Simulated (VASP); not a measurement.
Crystal: Cu6Ru.

```
Cu Ru
1.0
    -3.10753    3.10753    3.10753
     3.10753   -3.10753    3.10753
     3.10753    3.10753   -3.10753
Cu Ru
6 1
Direct
  0.00000 0.29139 0.29139
  0.00000 0.70861 0.70861
  0.29139 0.00000 0.29139
  0.70861 0.00000 0.70861
  0.29139 0.29139 0.00000
  0.70861 0.70861 0.00000
  0.00000 0.00000 0.00000
```

The cell was built by a generator and needn't be a form met in nature.

The cell isn't the ideal one: species swapped into the RhF6 type (Im-3m, No. 229).

| Property | Result |
| --- | --- |
| Program | VASP 6.6.1 |
| Task | relaxation of cell and atoms |
| Functional | PBE |
| Potentials or basis | VASP PAW PBE potentials, release 64 (Cu, Ru_pv) |
| Cutoff | 600 eV |
| k mesh | 4 × 4 × 4 |
| Occupations | gaussian, width 0.1 eV |
| Spin | no spin polarisation |

At the start: pressure 85.6 GPa; volume 17.15 Å³/atom.

Question: How do energy, volume and symmetry change on relaxing?

Answer: Over 11 steps the energy falls by 2807.1 meV/atom and the volume is 23.26 Å³/atom (+35.6 %); space group Im-3m (No. 229, to 0.05 Å).

The path:
```csv
step,energy change (eV),largest force (eV/Å),pressure (GPa),volume (Å³)
1,0.0000,19.4017,85.61,120.03
2,55.5768,81.3627,29.42,359.92
3,-9.4430,14.3718,11.27,201.87
4,-14.8101,8.7043,5.08,179.45
5,-18.9796,2.3334,6.37,146.04
6,-19.0340,1.4652,8.28,142.09
7,-19.0348,1.6607,7.81,142.95
8,-19.6439,0.2200,0.09,162.32
9,-19.6460,0.1528,0.46,160.98
10,-19.6459,0.1724,0.32,161.36
11,-19.6497,0.0215,-0.14,162.79
```

Final structure:
```
Cu Ru
1.0
    -3.43971    3.43971    3.43971
     3.43971   -3.43971    3.43971
     3.43971    3.43971   -3.43971
Cu Ru
6 1
Direct
  0.00000 0.33639 0.33639
  0.00000 0.66361 0.66361
  0.33639 0.00000 0.33639
  0.66361 0.00000 0.66361
  0.33639 0.33639 0.00000
  0.66361 0.66361 0.00000
  0.00000 0.00000 0.00000
```

Caveat: the volume moved by over 15 % at a fixed basis, so the end points are rough.

Timing: the PBE cell relaxation behind this (7 atoms in its input) needed 7 min of wall time on one MPI rank of Intel Xeon 6975P-C (Granite Rapids). Launch command: `mpirun -np 1 vasp_std > vasp.out`. The host was shared with other jobs.
